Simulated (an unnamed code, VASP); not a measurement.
# NbC (NbC strained to the junction's net) in two plane-wave programs

Wanted: the spread between two codes on one cell, functional and k mesh. The cell is generated by rule, not measured, and may not be a known phase. The structure shown is the end of the unnamed-code relaxation below.

Program: the unnamed code. Level of theory: plane waves, with VASP 6.6.1 beside it; PBE. Results are calculated unless marked as measured.

### 1. The structure

It takes space group R-3m (No. 166, trigonal). The conventional cell has a = 3.130 Å, b = 3.130 Å, c = 7.841 Å, α = 90.00°, β = 90.00°, γ = 120.00°. Nearest to Nb lie 6 C at 2.23 Å. Nearest to C lie 6 Nb at 2.23 Å. Farther neighbours are not listed.

### 2. The unnamed code: relaxation, PBE

The unnamed code runs on its default PAW (the set named soft_2) files.

This run makes the geometry at which the two programs are then compared.

input.yaml

```yaml
crystal:
  lattice:
    - [3.13, 0.0, 0.0]
    - [-1.565, 2.7106595138, 0.0]
    - [0.0, 0.0, 7.8833566515]
  atoms:
    - { symbol: Nb, position: [0.0, 0.0, 0.0] }
    - { symbol: C, position: [0.3333333333, 0.6666666667, 0.1666666667] }
    - { symbol: Nb, position: [0.6666666667, 0.3333333333, 0.3333333333] }
    - { symbol: C, position: [0.0, 0.0, 0.5] }
    - { symbol: Nb, position: [0.3333333333, 0.6666666667, 0.6666666667] }
    - { symbol: C, position: [0.6666666667, 0.3333333333, 0.8333333333] }
kpoints:
  mp_grid: { grid: [12, 12, 4] }
scf:
  occupations: { method: fermi_dirac, width: 0.1 }
  max_iter: 150
hamiltonian:
  xc: pbe
relax:
  f_tol: 0.01
  max_steps: 40
  cell: { fix: [a, b, angles] }
```

Run with:

```bash
$ dft run input.yaml --threads 4 --pin off --max-ram 12288MiB --backend cpu --events-out ev --progress --plain --runs-dir out
```

Numbers of over 12 decimals in the logs are rounded to 6 here.

The log of the run:

```text
Engine: dft, aarch64-unknown-linux-gnu
Pseudopotentials: kind: paw
Pseudopotential: Nb, paw, valence charge 13, recommended cutoff 420 eV (normal), Nb.paw
Pseudopotential: C, paw, valence charge 4, recommended cutoff 420 eV (normal), C.paw
Functional definition: PBE
  parameter kappa = 0.804
  parameter beta = 0.066725
  exchange = pbe_x(kappa = kappa, mu = beta*pi^2/3)
  correlation = pbe_c(beta = beta)
Crystal: 6 atoms, lattice volume = 66.885 Å³
Basis set: ecut = 420 eV, 1275 PW (Γ), exchange–correlation on 48×48×108 points (8 copies of the dense FFT grid, shifted against one another)
Bands: 32, of which v1, the nominal top of the filled ones, is band 26 counted from 1 (25 counted from 0)
Symmetry: 36 space group operations
Space group: R-3m (ITA 166), of the structure as read, at distance tolerance 4.1e-5 Å
k-points: 69 of 576
Non-local potential: Nb, projectors of the file, l = 0: 3, l = 1: 2, l = 2: 2, l = 3: 1
Non-local potential: C, projectors of the file, l = 0: 2, l = 1: 2, l = 2: 1
PAW form: soft (Blöchl's): semilocal exchange-correlation on the pseudo side does not see the compensation charge
PAW one-centre angular grid: Nb, 590 points (default); XC on 64 Gauss nodes
PAW one-centre angular grid: C, 110 points (default); XC on 64 Gauss nodes
Initial density: superposition of atomic densities (neutral atoms: chi_scale 0, normalization atom), corrected by the library's trained network
Initial wavefunctions: pseudopotential atomic-orbital guess
Functional: x = pbe(κ = 0.804, μ = 0.219515), c = pbe(β = 0.066725)
SCF iter   1: F=—  HF=-14412.938554 eV  |F-HF|=—  |Δ(HF+E_count)|=         —  Δρ=4.13e-3  dr2=1.42e-2  ethr=1.77e-3  ⟨swp⟩=5.0  Hψ=8870  notcnv=0
preconditioner: auto → Kerker (q_TF=auto, 2.608 Å⁻¹)  [metal: Δε(μ)=0.032 eV  Ē_g=7.558 eV  σ=0.100 eV  W_gap=0.08  n_scr=24 (ndim 8)  ℏωp=23.6 eV  f_vac=0.000  D(μ)=2.34/eV (n_scr^D=24)]
SCF iter   2: F=—  HF=-14412.934715 eV  |F-HF|=—  |Δ(HF+E_count)|=   3.84e-3  Δρ=1.08e-3  dr2=4.97e-4  ethr=2.79e-5  ⟨swp⟩=2.2  Hψ=3424  notcnv=0
SCF iter   3: F=—  HF=-14412.934791 eV  |F-HF|=—  |Δ(HF+E_count)|=   7.63e-5  Δρ=5.10e-4  dr2=7.24e-5  ethr=9.74e-7  ⟨swp⟩=2.0  Hψ=2849  notcnv=0
SCF iter   4: F=—  HF=-14412.934894 eV  |F-HF|=—  |Δ(HF+E_count)|=   1.02e-4  Δρ=6.84e-5  dr2=2.23e-6  ethr=1.42e-7  ⟨swp⟩=2.8  Hψ=3783  notcnv=0
iter 5 did not close the SCF: its close was put off for the readings that it lacked (scf_convergence_deferred on its scf_iter line)
SCF iter   5: F=-14412.934895 eV  HF=-14412.934895 eV  |F-HF|=8.26e-9  |Δ(HF+E_count)|=   9.93e-7  Δρ=1.24e-5  dr2=4.61e-8  ethr=4.37e-9  ⟨swp⟩=2.0  Hψ=3086  notcnv=0
SCF iter   6: F=-14412.934895 eV  HF=-14412.934895 eV  |F-HF|=1.28e-9  |Δ(HF+E_count)|=   1.27e-8  Δρ=2.14e-6  dr2=3.23e-9  ethr=9.04e-11  ⟨swp⟩=1.6  Hψ=6598  notcnv=0
SCF 1 converged in 6 iterations: F = -14412.934895 eV  dr2 = 3.23e-9
  greatest PAW one-centre occupation: 0.998 electrons in one spin orbital (limit 2), on the Nb atom at site 4 (counted from 0), in its partial waves of l = 0
relax step   1: F+E_penalty+E_count = -14412.93489455 eV  Δ(F+E_penalty+E_count) = +0.000e0 eV  max|allowed force component| = 1.782e-25 eV/Å  Δτ_max = 0.0000 Å  P = +3.695 GPa  Ω = 66.885 Å³  fix = [a, b, alpha, beta, gamma]  reactions: a +7.024, b +7.024 GPa  (6 SCF iters, dr2 threshold 1.00e-7 eV, accepted)
[...]
relax step   2: F+E_penalty+E_count = -14412.93637260 eV  Δ(F+E_penalty+E_count) = -1.478e-3 eV  max|allowed force component| = 2.235e-26 eV/Å  Δτ_max = 0.0000 Å  P = +7.048 GPa  Ω = 66.191 Å³  energy of the carried Pulay correction = +1.024e-3 eV  fix = [a, b, alpha, beta, gamma]  reactions: a +9.173, b +9.173 GPa  (5 SCF iters, dr2 threshold 6.00e-7 eV, accepted)
[...]
relax step   3: F+E_penalty+E_count = -14412.93877161 eV  Δ(F+E_penalty+E_count) = -2.399e-3 eV  max|allowed force component| = 6.899e-26 eV/Å  Δτ_max = 0.0000 Å  P = +5.397 GPa  Ω = 66.528 Å³  energy of the carried Pulay correction = +5.252e-4 eV  fix = [a, b, alpha, beta, gamma]  reactions: a +8.111, b +8.111 GPa  (4 SCF iters, dr2 threshold 6.00e-7 eV, accepted)
[...]
relax step   4: F+E_penalty+E_count = -14412.93827822 eV  Δ(F+E_penalty+E_count) = +4.934e-4 eV  max|allowed force component| = 1.158e-26 eV/Å  Δτ_max = 0.0000 Å  P = +5.388 GPa  Ω = 66.528 Å³  fix = [a, b, alpha, beta, gamma]  reactions: a +8.107, b +8.107 GPa  stress off target by 4.91e-2 GPa on what of the cell is left free  SCF on the basis re-selected at this cell (its energy is not comparable with the rows above)  (5 SCF iters)
basis re-selected at this cell: Δ(F+E_penalty+E_count) = +4.934e-4 eV, ΔP = -0.009 GPa vs the last step (what re-selecting the basis moved, of the pressure what is left beyond the Pulay correction that the steps carried, after the strain that the cell walked since its last selection, with what the two solves' SCF thresholds leave and, on support functions, any second-order correction that the steps lacked; it is no m [...]
SCF converged after 5 iterations
Free energy (F): -14412.938278 eV
Harris-Foulkes:  -14412.938278 eV  (|F-HF|=0.00e0)
Internal energy: -14412.863414 eV  (E = F + TS)
E sigma→0 (E₀):  -14412.900846 eV
Entropy (-TS):   -0.074865 eV (-12.477 meV/atom)
Fermi energy:    18.946870 eV
--- Per-component energies (eV) ---
  E_band       = -91.869083
  E_kinetic    = 1455.871737
  E_local      = -2089.472703  (includes V_loc(G=0)·N_el)
  E_nonlocal   = 431.619742
  E_hartree    = 636.384755
  E_xc         = -676.302000
  E_vxc        = -825.028944  (∫ρ·V_xc dr)
  E_paw        = -9514.135700  (= ΣΔE_a)
  E_vpaw       = -337.628502  (= ΣTr[D̂ρ^β])
  E_aug_tail   = 0.000041  (compensation charges beyond the density's cutoff)
  E_ewald      = -4656.829287
  E_smearing   = -0.074865  (= −TS)
  E_closure    = -0.000000  (closes the sum)
  Σ components = -14412.938278   (vs F -14412.938278, Δ=0.00e0)
--- Forces (eV/Å), atoms counted from 1 ---
  atom   1  Nb     0.00000000     0.00000000     0.00000000
  atom   2  C      0.00000000     0.00000000     0.00000000
  atom   3  Nb     0.00000000     0.00000000     0.00000000
  atom   4  C      0.00000000     0.00000000     0.00000000
  atom   5  Nb     0.00000000     0.00000000     0.00000000
  atom   6  C      0.00000000     0.00000000    -0.00000000
  max |Σ_I F_I| component: 1.60e-26 eV/Å
--- Stress (GPa, compression-positive) ---
        8.106845       0.000000      -0.000000
        0.000000       8.106845      -0.000000
       -0.000000      -0.000000      -0.049072
  P = ⅓ Tr σ = 5.3882 GPa (53.882 kbar)
--- Relaxed structure (3 steps of the walk, 3 accepted, 1 SCFs on fresh bases) ---
  F+E_penalty+E_count = -14412.93827822 eV   max|allowed force component| = 1.158e-26 eV/Å   (the final SCF, on the basis selected at the relaxed cell)
  cell:  # Å, volume = 66.5282 Å³
    - [3.130000, 0, 0]
    - [-1.565000, 2.710660, 0]
    - [0, 0, 7.841266]
  atoms:
    - { symbol: Nb, position: [0, 0, 0] }
    - { symbol: C, position: [0.333333, 0.666667, 0.166667] }
    - { symbol: Nb, position: [0.666667, 0.333333, 0.333333] }
    - { symbol: C, position: [0, 0, 0.5] }
    - { symbol: Nb, position: [0.333333, 0.666667, 0.666667] }
    - { symbol: C, position: [0.666667, 0.333333, 0.833333] }
```

The job ended after 6.2 s (4 threads of Arm Neoverse V1, shared host; peak memory 0.44 GiB).

Reading the cycles: dr2 is the Hartree energy of the density residual (eV), the measure of convergence; HF is the Harris–Foulkes estimate of the energy, which meets the free energy F at convergence.

### 3. VASP: single point, PBE

The same cell, functional, mesh and smearing now go to VASP, with its own data sets.

Lines of VASP's logs that name or quote its potential files are left out.

INCAR

```
SYSTEM = NbC
PREC = Accurate
ENCUT = 600
EDIFF = 1E-06
NELM = 120
ISMEAR = -1
SIGMA = 0.1
LREAL = .FALSE.
ALGO = Normal
GGA = PE
NBANDS = 31
LASPH = .TRUE.
LORBIT = 11
LWAVE = .FALSE.
LCHARG = .FALSE.
ISIF = 2
GGA_COMPAT = .FALSE.
KPAR = 2
```

POSCAR

```
NbC
1.0
    3.1300000000      0.0000000000      0.0000000000
   -1.5650000000      2.7106595138      0.0000000000
    0.0000000000      0.0000000000      7.8412664793
Nb C
3 3
Direct
    0.0000000000      0.0000000000      0.0000000000
    0.6666666667      0.3333333333      0.3333333333
    0.3333333333      0.6666666667      0.6666666667
    0.3333333333      0.6666666667      0.1666666667
    0.0000000000      0.0000000000      0.5000000000
    0.6666666667      0.3333333333      0.8333333333
```

KPOINTS

```
Automatic mesh
0
Gamma
12 12 4
0 0 0
```

Potentials, in the order of the species: Nb_sv and C (PBE family, release 64).

Run with:

```bash
$ mpirun -np 2 vasp_std
```

The log of the run:

```text
[banner, memory and clock lines left out]
running    2 mpi-ranks, on    1 nodes
 distrk:  each k-point on    1 cores,    2 groups
 distr:  one band on    1 cores,    1 groups

 POSCAR found type information on POSCAR NbC
 POSCAR found :  2 types and       6 ions
 LDA part: xc-table for (Slater+PW92), standard interpolation
 POSCAR, INCAR and KPOINTS ok, starting setup
 FFT: planning ... GRIDC
 FFT: planning ... GRID_SOFT
 FFT: planning ... GRID
 WAVECAR not read
 entering main loop
       N       E                     dE             d eps       ncg     rms          rms(c)
DAV:   1     0.663813912887E+03    0.66381E+03   -0.29833E+04  4278   0.190E+03
DAV:   2    -0.146136009600E+02   -0.67843E+03   -0.66485E+03  5114   0.719E+02
DAV:   3    -0.696831963076E+02   -0.55070E+02   -0.53807E+02  7860   0.160E+02
DAV:   4    -0.727755646864E+02   -0.30924E+01   -0.30679E+01  6780   0.298E+01
DAV:   5    -0.729222990055E+02   -0.14673E+00   -0.14631E+00  7020   0.710E+00    0.227E+01
DAV:   6    -0.617041214555E+02    0.11218E+02   -0.76615E+01  6436   0.451E+01    0.668E+00
DAV:   7    -0.616097916311E+02    0.94330E-01   -0.44687E+00  7132   0.124E+01    0.375E+00
DAV:   8    -0.616335255084E+02   -0.23734E-01   -0.50028E-01  6635   0.362E+00    0.148E+00
DAV:   9    -0.616344990973E+02   -0.97359E-03   -0.13926E-01  7739   0.248E+00    0.587E-01
DAV:  10    -0.616318884878E+02    0.26106E-02   -0.23017E-02  6858   0.101E+00    0.205E-01
DAV:  11    -0.616321823087E+02   -0.29382E-03   -0.11297E-03  5490   0.312E-01    0.248E-02
DAV:  12    -0.616321756680E+02    0.66407E-05   -0.83774E-05  7639   0.797E-02    0.166E-02
DAV:  13    -0.616321659699E+02    0.96981E-05   -0.41738E-05  7095   0.483E-02    0.890E-03
DAV:  14    -0.616321648787E+02    0.10912E-05   -0.23184E-06  4016   0.117E-02    0.650E-03
DAV:  15    -0.616321651250E+02   -0.24627E-06   -0.73102E-07  3574   0.793E-03
   1 F= -.61632165E+02 E0= -.61594750E+02  d E =-.748312E-01
```

OUTCAR, selected parts (step 3):

```text
ion  position               nearest neighbor table
   1  0.000  0.000  0.000-   4 2.23   6 2.23   4 2.23   6 2.23   6 2.23   4 2.23
   2  0.667  0.333  0.333-   4 2.23   4 2.23   4 2.23   5 2.23   5 2.23   5 2.23
   3  0.333  0.667  0.667-   6 2.23   6 2.23   6 2.23   5 2.23   5 2.23   5 2.23
   4  0.333  0.667  0.167-   2 2.23   2 2.23   2 2.23   1 2.23   1 2.23   1 2.23
   5  0.000  0.000  0.500-   2 2.23   3 2.23   3 2.23   2 2.23   2 2.23   3 2.23
   6  0.667  0.333  0.833-   3 2.23   3 2.23   3 2.23   1 2.23   1 2.23   1 2.23

  LATTYP: Found a hexagonal cell.
 ALAT       =     3.1300000000
 C/A-ratio  =     2.5051969582

 Subroutine GETGRP returns: Found 12 space group operations
 (whereof 12 operations were pure point group operations)

The static configuration has the point symmetry D_3d.

 Found     69 irreducible k-points:

   k-points           NKPTS =     69   k-points in BZ     NKDIM =     69   number of bands    NBANDS=     31

   dimension x,y,z NGX =    28 NGY =   28 NGZ =   64
   dimension x,y,z NGXF=    56 NGYF=   56 NGZF=  128

   ENCUT  =  600.0 eV  44.10 Ry    6.64 a.u.   6.25  6.25 15.66*2*pi/ulx,y,z

   NELECT =      51.0000    total number of electrons

 k-points in reciprocal lattice and weights: Automatic mesh
   0.00000000  0.00000000  0.00000000       0.002
   0.08333333  0.00000000  0.00000000       0.010
   0.16666667  0.00000000  0.00000000       0.010
   0.25000000 -0.00000000  0.00000000       0.010
   0.33333333  0.00000000  0.00000000       0.010
   0.41666667 -0.00000000  0.00000000       0.010
   0.50000000 -0.00000000  0.00000000       0.005
   0.08333333  0.08333333  0.00000000       0.010
   0.16666667  0.08333333  0.00000000       0.021
[...]
0.33333333  0.25000000  0.50000000       0.021
   0.33333333  0.33333333  0.50000000       0.003

 average (electrostatic) potential at core
       1 -76.7846       2 -76.7846       3 -76.7846       4 -42.2618       5 -42.2618
       6 -42.2618

 E-fermi :  12.6891

 k-point     1 :       0.0000    0.0000    0.0000
  band No.  band energies     occupation
    ...
     23      11.4501      1.99999
     24      11.4501      1.99999
     25      12.3357      1.94331
     26      12.5034      1.73004
     27      12.5034      1.73004
     28      13.0435      0.05621
     29      13.0435      0.05619
     30      13.7556      0.00005
     31      13.7582      0.00005

 k-point     2 :       0.0833    0.0000    0.0000
  band No.  band energies     occupation
    ...
     22      10.7637      2.00000
     23      10.9179      2.00000
     24      11.1223      2.00000
     25      11.3922      2.00000
     26      12.2012      1.98492
     27      12.8503      0.33256
     28      13.0113      0.07670
     29      13.3762      0.00207
     30      13.9722      0.00001
     31      13.9949      0.00000

 k-point     3 :       0.1667    0.0000    0.0000
  band No.  band energies     occupation
    ...
     23       9.9063      2.00000
     24      10.3108      2.00000
     25      11.5467      1.99998
     26      12.1916      1.98629
     27      12.5743      1.51850
     28      13.2665      0.00619
     29      13.4266      0.00125
     30      14.5777      0.00000
     31      14.7335      0.00000

  Total        3.1154047      3.1154047     -0.2738988      0.0000000      0.0000000      0.0000000
  in kB       75.0273368     75.0273368     -6.5962203      0.0000000      0.0000000      0.0000000
  external PRESSURE =      47.8194844 kB  Pullay stress =       0.0000000 kB

  energy-cutoff  :      600.00
  volume of cell :       66.53
      direct lattice vectors                 reciprocal lattice vectors
     3.130000000  0.000000000  0.000000000     0.319488818  0.184456955  0.000000000
    -1.565000000  2.710659514  0.000000000     0.000000000  0.368913910  0.000000000
     0.000000000  0.000000000  7.841266479     0.000000000  0.000000000  0.127530419

 POSITION                                       TOTAL-FORCE (eV/Angst)
 -----------------------------------------------------------------------------------
      0.00000      0.00000      0.00000        -0.000000      0.000000     -0.000000
      1.56500      0.90355      2.61376         0.000000      0.000000     -0.000000
     -0.00000      1.80711      5.22751         0.000000     -0.000000      0.000000
     -0.00000      1.80711      1.30688         0.000000      0.000000     -0.000000
      0.00000      0.00000      3.92063         0.000000      0.000000     -0.000000
      1.56500      0.90355      6.53439         0.000000      0.000000     -0.000000
 -----------------------------------------------------------------------------------
    total drift:                               -0.000000      0.000000      0.000000

  FREE ENERGIE OF THE ION-ELECTRON SYSTEM (eV)
  ---------------------------------------------------
  free  energy   TOTEN  =       -61.6321651250 eV

  energy  without entropy=      -61.5573339048  energy(sigma->0) =      -61.59474951

 total charge
# of ion       s       p       d       tot
------------------------------------------
    1        2.168   6.086   2.398  10.652
    2        2.168   6.086   2.398  10.652
    3        2.168   6.086   2.398  10.652
    4        0.880   1.541   0.000   2.421
    5        0.880   1.541   0.000   2.421
    6        0.880   1.541   0.000   2.421
--------------------------------------------------
tot          9.144  22.881   7.195  39.220

[... 3 further parts left out ...]
```

The run ends at a pressure of 4.78 GPa.

### 4. Side by side

Known differences besides the potentials themselves: the cutoff is 420 eV in the unnamed code and 600 eV in VASP; the unnamed code's pressure holds a Pulay correction, VASP's none. Total energies have different zeros and are not compared.

Compared:

| quantity | unnamed code | VASP | difference |
| --- | --- | --- | --- |
| pressure (GPa) | 5.39 | 4.78 | +0.61 |

### 5. Outcome

```
difference in pressure (single point, PBE) : 0.61 GPa
```

In words: The difference in pressure is 0.61 GPa (single point, PBE), within the 1 GPa picked in this series as the mark of a large difference. Such differences can come from data sets, numerical settings and the points named under the comparisons, not from the functional's error against experiment.

[Lines on the potential files, build, host, timing and source positions are cut from VASP's logs without a mark.]

[Logs are printed without paths, hosts, clocks, repeated set-up lines and the standing remarks that a program may print on its own settings, such as how far it seeks lower states.]

[Hosts, paths, dates, database ids (printed as entryN), source tags and the programs' standing remarks are cut or masked in the printed files.]

[VASP runs that did not converge can be left out without a line of their own.]
